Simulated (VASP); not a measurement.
VASP runs on CuI (space group P4/nmm) share one base input (PBEsol GGA, plane waves, VASP's PBE PAW potentials (set 64)) and change the settings named in each case.

File POSCAR:
```
CuI
13.102920
  0.3121594271   0.0000000000   0.0000000000
  0.0000000000   0.3121594271   0.0000000000
  0.0000000000   0.0000000000   0.5000000000
Cu I
2 2
Cartesian
  0.1560797135   0.1560797135   0.0000000000
  0.0000000000   0.0000000000   0.0000000000
  0.1560797135   0.0000000000   0.1284850000
  0.0000000000   0.1560797135   0.3715150000
```

**KPOINTS**
```
Automatic mesh
0
Gamma
4 4 3
0 0 0
```

**INCAR**
```
ALGO = Normal
EDIFF = 1E-6
ENCUT = 300
GGA = PS
ISIF = 2
ISMEAR = -1
LASPH = .TRUE.
LCHARG = .FALSE.
LMAXMIX = 4
LREAL = .FALSE.
LWAVE = .FALSE.
NELM = 100
PREC = Accurate
SIGMA = 0.05
SYSTEM = CuI
```

POTCAR, in this order: Cu I (PBE.64 set). Program: vasp_std.

| change | E(σ→0) (eV/atom) | pressure (GPa) |
|---|---|---|
| base run | -3.1476 | -1.92 |
| GGA removed, POTCAR Cu I (LDA.64 set) | -3.4519 | -3.73 |
| GGA_COMPAT = .FALSE., LNONCOLLINEAR = .TRUE., LSORBIT = .TRUE., MAGMOM = 0.0 0.0 0.0 0.0 0.0 0.0 0.0 0.0 0.0 0.0 0.0 0.0, program vasp_ncl | -3.2149 | -1.82 |
| KPOINTS 3×3×2 Γ-centred mesh | -3.1180 | -1.52 |
| LDAU = .TRUE., LDAUJ = 0 0, LDAUL = 2 -1, LDAUTYPE = 2, LDAUU = 7.0 0 | -2.2236 | -1.16 |
 Energies of different potentials or functionals have different zeros.

The structure comes from a computed database's CuI entry (P4/nmm); how it stands against other phases isn't given here. The cell was not relaxed at this level.
